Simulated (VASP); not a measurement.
```xyz
2
Lattice="0.0000 2.9388 2.9388 2.9388 0.0000 2.9388 2.9388 2.9388 0.0000" Properties=species:S:1:pos:R:3 pbc="T T T"
In     0.0000     0.0000     0.0000
P      1.4694     1.4694     1.4694
```

Method: PBEsol GGA, VASP's PBE PAW potentials (set 64) (plane waves; VASP). Run with 480 eV cut-off, 8×8×8 Γ-centred mesh, Gaussian smearing of 0.050 eV, potentials In_d P.

Unless said otherwise, spin-orbit coupling is left out, though it shifts the bands of the heavy elements here.

Each row applies one change to this cell, which was relaxed at other settings and keeps the small stress of the first row; at a fixed cut-off the stress holds a Pulay part, so it need not integrate to ΔE exactly. Stress is in GPa, positive when the cell is compressed; gaps are those on the k-mesh, and 0.00 means metallic.

```csv
change,ΔE (meV/atom),σxx,σyy,σzz,"largest shear component, with its sign (GPa)",gap (eV)
none,0.0,0.01,0.01,0.01,0.00,0.57
shear strain γ_xz = -3.0 % with the ions relaxed,3.1,0.04,0.01,0.04,1.30,0.46
biaxial strain of +1.5 % in the xy plane,4.8,-2.05,-2.05,-1.44,0.00,0.36
isotropic strain of +2.0 %,17.2,-3.44,-3.44,-3.44,0.00,0.25
biaxial strain of +3.0 % in the xz plane,19.0,-3.85,-2.64,-3.85,0.00,0.16
```

Failed runs are left out, and for metals the shear rows, which the mesh's noise covers.

The compound is InP in the zinc blende structure.
